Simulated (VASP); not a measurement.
# LuSb (zincblende type) (F-43m) in VASP: further runs

The runs below take LuSb (zincblende type) through relaxation of cell and atoms, single point, with LDA.

All numbers are computed with VASP 6.6.1; they aren't measurements. Logs are shortened: lines on timing, memory, paths and dates and some standing lists are left out, and cuts for length are marked.

### 1 The cell of the first run

It takes space group F-43m (No. 216, cubic). Conventional cell: a = 5.758 Å, b = 5.758 Å, c = 5.758 Å, α = 90.00°, β = 90.00°, γ = 90.00°. Lu (site symmetry -43m) has 4 Sb at 2.49 Å within 3.3 Å. Within 3.3 Å of Sb (site symmetry -43m) lie 4 Lu at 2.49 Å.

### 2 Relaxation of cell and atoms, LDA, target pressure 45 GPa, at which the enthalpy is minimised

INCAR reads:

```
PREC = Accurate
ENCUT = 600
EDIFF = 1E-6
ISMEAR = -1
SIGMA = 0.1
LREAL = F
LASPH = T
NELM = 60
ALGO = Normal
ISIF = 3
LWAVE = F
LCHARG = F
GGA = CA
IBRION = 2
NSW = 32
EDIFFG = -0.005
PSTRESS = 450.0
```

KPOINTS reads:

```
regular mesh
0
Gamma
  12 12 12
```

POSCAR reads:

```
LuSb
1.0
    0.0000000000      2.8791566645      2.8791566645
    2.8791566645      0.0000000000      2.8791566645
    2.8791566645      2.8791566645      0.0000000000
Lu Sb
1 1
Direct
    0.0000000000      0.0000000000      0.0000000000
    0.2500000000      0.2500000000      0.2500000000
```

Potentials or basis: VASP PAW PBE potentials, release 64 (Lu, Sb).

The run is started by

```sh
> cat potpaw_PBE.64/Lu/POTCAR potpaw_PBE.64/Sb/POTCAR > POTCAR
> mpirun -np 1 vasp_std > vasp.out
```

OUTCAR:

```text
PREC = Accurate
   ENCUT = 600
   EDIFF = 1E-6
   ISMEAR = -1
   LREAL = F
   LASPH = T
   NELM = 60
   ISIF = 3
   GGA = CA
   IBRION = 2
   NSW = 32
   EDIFFG = -0.005
   PSTRESS = 450.0

 ion  position               nearest neighbor table
   1  0.000  0.000  0.000-   2 2.49   2 2.49   2 2.49   2 2.49
   2  0.250  0.250  0.250-   1 2.49   1 2.49   1 2.49   1 2.49

  LATTYP: Found a face centered cubic cell.
 ALAT       =     5.7583133290

  Lattice vectors:

 A1 = (   0.0000000000,   2.8791566645,   2.8791566645)
 A2 = (   2.8791566645,   0.0000000000,   2.8791566645)
 A3 = (   2.8791566645,   2.8791566645,   0.0000000000)

Analysis of symmetry for initial positions (statically):
=====================================================================
 Subroutine PRICEL returns:
 Original cell was already a primitive cell.

 Routine SETGRP: Setting up the symmetry group for a
 face centered cubic supercell.

 Subroutine GETGRP returns: Found 24 space group operations
 (whereof 24 operations were pure point group operations)
 out of a pool of 48 trial point group operations.

The static configuration has the point symmetry T_d .

Analysis of symmetry for dynamics (positions and initial velocities):
=====================================================================
 Subroutine PRICEL returns:
 Original cell was already a primitive cell.

 Routine SETGRP: Setting up the symmetry group for a
 face centered cubic supercell.

 Subroutine GETGRP returns: Found 24 space group operations
 (whereof 24 operations were pure point group operations)
 out of a pool of 48 trial point group operations.

The dynamic configuration has the point symmetry T_d .

 Subroutine INISYM returns: Found 24 space group operations
 (whereof 24 operations are pure point group operations),
 and found     1 'primitive' translations

----------------------------------------------------------------------------------------

                                     Primitive cell

  volume of cell :      47.7338

  direct lattice vectors                    reciprocal lattice vectors
     0.000000000  2.879156664  2.879156664    -0.173661964  0.173661964  0.173661964
     2.879156664  0.000000000  2.879156664     0.173661964 -0.173661964  0.173661964
     2.879156664  2.879156664  0.000000000     0.173661964  0.173661964 -0.173661964

  length of vectors
     4.071742403  4.071742403  4.071742403     0.300791344  0.300791344  0.300791344

  position of ions in fractional coordinates (direct lattice)
     0.000000000  0.000000000  0.000000000
     0.250000000  0.250000000  0.250000000

  ion indices of the primitive-cell ions
   primitive index   ion index
                 1           1
                 2           2

----------------------------------------------------------------------------------------

 KPOINTS: regular mesh

Automatic generation of k-mesh.
 Grid dimensions read from file:
 generate k-points for:   12   12   12

 Generating k-lattice:

  Cartesian coordinates                     Fractional coordinates (reciprocal lattice)
    -0.014471830  0.014471830  0.014471830     0.083333333  0.000000000  0.000000000
     0.014471830 -0.014471830  0.014471830     0.000000000  0.083333333  0.000000000
     0.014471830  0.014471830 -0.014471830     0.000000000  0.000000000  0.083333333

  Length of vectors
     0.025065945  0.025065945  0.025065945

  Shift w.r.t. Gamma in fractional coordinates (k-lattice)
     0.000000000  0.000000000  0.000000000

 Subroutine IBZKPT returns following result:
 ===========================================

 Found     72 irreducible k-points:

 Following reciprocal coordinates:
            Coordinates               Weight
  0.000000  0.000000  0.000000      1.000000
  0.083333  0.000000  0.000000      8.000000
  0.166667  0.000000  0.000000      8.000000
  0.250000  0.000000  0.000000      8.000000
  0.333333  0.000000  0.000000      8.000000
  0.416667  0.000000  0.000000      8.000000
[... 16 lines left out ...]
  0.500000  0.166667  0.000000     24.000000
 -0.416667  0.166667  0.000000     24.000000
 [... further k-points ...]
   k-points           NKPTS =     72   k-points in BZ     NKDIM =     72   number of bands    NBANDS=     19
   number of dos      NEDOS =    301   number of ions     NIONS =      2
   total plane-waves  NPLWV =  46656
   dimension x,y,z NGX =    36 NGY =   36 NGZ =   36
   dimension x,y,z NGXF=    72 NGYF=   72 NGZF=   72
   ions per type =               1   1
   NGX,Y,Z   is equivalent  to a cutoff of  14.70, 14.70, 14.70 a.u.
   NGXF,Y,Z  is equivalent  to a cutoff of  29.40, 29.40, 29.40 a.u.
 SYSTEM =  unknown system
   PREC   = accura    normal or accurate (medium, high low for compatibility)
   ISTART =      0    job   : 0-new  1-cont  2-samecut
   ICHARG =      2    charge: 1-file 2-atom 10-const
   ISPIN  =      1    spin polarized calculation?
   LNONCOLLINEAR =      F non collinear calculations
   LSORBIT =      F    spin-orbit coupling
   LASPH  =      T    aspherical Exc in radial PAW
   ENCUT  =  600.0 eV  44.10 Ry    6.64 a.u.   8.13  8.13  8.13*2*pi/ulx,y,z
   NELM   =     60;   NELMIN=  2; NELMDL= -5     # of ELM steps
   EDIFF  = 0.1E-05   stopping-criterion for ELM
   LREAL  =      F    real-space projection
   EDIFFG = -.5E-02   stopping-criterion for IOM
   NSW    =     32    number of steps for IOM
   IBRION =      2    ionic relax: 0-MD 1-quasi-New 2-CG
   NFREE  =      1    steps in history (QN), initial steepest desc. (CG)
   ISIF   =      3    stress and relaxation
   ISYM   =      2    0-nonsym 1-usesym 2-fastsym
   POTIM  = 0.5000    time-step for ionic-motion
   TEBEG  =    0.0;   TEEND  =   0.0 temperature during run
   PSTRESS=  450.0 pullay stress
   NELECT =      30.0000    total number of electrons
   NUPDOWN=      -1.0000    fix difference up-down
   EMIN   =  10.00;   EMAX   =-10.00  energy-range for DOS
   EFERMI =   0.00;   METHOD = LEGACY
   ISMEAR =    -1;   SIGMA  =   0.10  broadening in eV -4-tet -1-fermi 0-gaus
   EFERMI_NEDOS =   21; number of points for ismear=-14 and -15
   IALGO  =     38    algorithm
   IMIX   =      4    mixing-type and parameters
     AMIX     =   0.40;   BMIX     =  1.00
     AMIX_MAG =   1.60;   BMIX_MAG =  1.00
  volume/ion in A,a.u.               =      23.87       161.06
  Fermi-wavevector in a.u.,A,eV,Ry     =   1.402297  2.649957 26.754992  1.966436
  Thomas-Fermi vector in A             =   2.525073
   LORBIT       =      0    0 simple, 1 ext, 2 COOP (PROOUT), +10 PAW based schemes
   GGA     = CA    functional components
   LHFCALC =     F    Hartree Fock is set to
   AEXX    =    0.0000 exact exchange contribution
   IVDW    =     0    specifies the selected vdW correction
   LEPSILON=     F    determine dielectric tensor
   LRPA    =     F    only Hartree local field effects (RPA)
 conjugate gradient relaxation of ions
 non-spin polarized calculation
  energy-cutoff  :      600.00
  volume of cell :       47.73
 maximum number of plane-waves:      1639
 NGX is ok and might be reduce to    36
   NGX = 17   NGY = 17   NGZ = 17

--------------------------------------- Ionic step        1  -------------------------------------------

 number of electron      30.0000007 magnetization

 Free energy of the ion-electron system (eV)
  ---------------------------------------------------
  ext. energy  EPLUGINS =         0.00000000
  ---------------------------------------------------
  free energy    TOTEN  =        -8.11877544 eV

  energy without entropy =       -8.11264377  energy(sigma->0) =       -8.11570961

------------------------ aborting loop because EDIFF is reached ----------------------------------------

  FORCE on cell =-STRESS in cart. coord.  units (eV):
  Direction    XX          YY          ZZ          XY          YZ          ZX
  --------------------------------------------------------------------------------------
  -------------------------------------------------------------------------------------
  Total       13.5837381     13.5837381     13.5837381     -0.0000000      0.0000000      0.0000000
  in kB      455.9361175    455.9361175    455.9361175     -0.0000000      0.0000000      0.0000000
  external PRESSURE =       5.9361175 kB  Pullay stress =     450.0000000 kB
[... 61 lines left out ...]
  enthalpy is  TOTEN    =         5.2904672319 eV   P V=       13.5791965067

--------------------------------------- Ionic step        3  -------------------------------------------

 number of electron      30.0000006 magnetization

 Free energy of the ion-electron system (eV)
  ---------------------------------------------------
  ext. energy  EPLUGINS =         0.00000000
  ---------------------------------------------------
  free energy    TOTEN  =        -8.16091470 eV

  energy without entropy =       -8.15492485  energy(sigma->0) =       -8.15791978

 E-fermi :   5.1892     XC(G=0): -11.0633

 val. band max:        5.0402779059   @ k =   0.5000   0.5000   0.0000
 cond. band min:       5.2658858468   @ k =   0.5000   0.5000   0.0000
 fundamental gap:      0.2256079408
 Fermi energy:         5.1891523894

 k-point     1 :       0.0000    0.0000    0.0000
  band No.  band energies     occupation
      1     -50.0403      2.00000
      2     -21.0613      2.00000
      3     -21.0613      2.00000
      4     -21.0613      2.00000
      5      -5.4867      2.00000
      6       0.7179      2.00000
[... 11 lines left out ...]
     18       9.6175      0.00000
     19      12.9785      0.00000
[... 489 lines left out ...]
      3     -21.1283      2.00000
      4     -21.1024      2.00000
      5      -3.5800      2.00000
      6       0.6850      2.00000
[... 11 lines left out ...]
     18       8.7744      0.00000
     19      10.9373      0.00000

 [... further k-points ...]
[... 5 lines left out ...]
  --------------------------------------------------------------------------------------
  -------------------------------------------------------------------------------------
  Total       13.4498594     13.4498594     13.4498594     -0.0000000      0.0000000      0.0000000
  in kB      450.0358604    450.0358604    450.0358604     -0.0000000      0.0000000      0.0000000
  external PRESSURE =       0.0358604 kB  Pullay stress =     450.0000000 kB
[... 17 lines left out ...]
  FREE ENERGIE OF THE ION-ELECTRON SYSTEM (eV)
  ---------------------------------------------------
  free  energy   TOTEN  =        -8.1609147007 eV

  energy  without entropy=       -8.1549248497  energy(sigma->0) =       -8.15791978

  enthalpy is  TOTEN    =         5.2878729445 eV   P V=       13.4487876453

 reached required accuracy - stopping structural energy minimisation
```

Wall time 3.3 min (1 thread of Intel Xeon 6975P-C, shared host); peak memory 0.25 GiB.

What came out:

```yaml
Free_energy: -8.1609 eV
Relaxed_volume: 23.94 Å³/atom
Relaxed_cell: a = 4.076 Å, b = 4.076 Å, c = 4.076 Å, α = 60.00°, β = 60.00°, γ = 60.00°
Space_group_after_relaxing_to_0.1_Å: F-43m (No. 216)
Energy_change_on_relaxing_the_run_minimises_the_enthalpy: -21.1 meV/atom
Ionic_steps: 3
Pressure_after_relaxing: 45.0 GPa
Band_gap_on_the_k_mesh: 0.23 eV
```

The path:
| step | energy change (eV) | largest force (eV/Å) | pressure (GPa) | volume (Å³) |
| --- | --- | --- | --- | --- |
| 1 | 0.0000 | 0.0000 | 45.59 | 47.73 |
| 2 | -0.1700 | 0.0000 | 43.20 | 48.35 |
| 3 | -0.0421 | 0.0000 | 45.00 | 47.88 |

Final structure:
```xyz
2
Lattice="0.0000 2.8822 2.8822 2.8822 0.0000 2.8822 2.8822 2.8822 0.0000" Properties=species:S:1:pos:R:3 pbc="T T T"
Lu    0.0000    0.0000    0.0000
Sb    1.4411    1.4411    1.4411
```

Caveat: the cell is relaxed towards a set pressure, so the run minimises the enthalpy, not the energy; the PAW data sets were made with another functional, which shifts forces and pressure a little; spin-orbit coupling is left out, which moves the levels of the heavy elements. A k mesh can miss the band edges.

(Continued in part 2 of 2.)
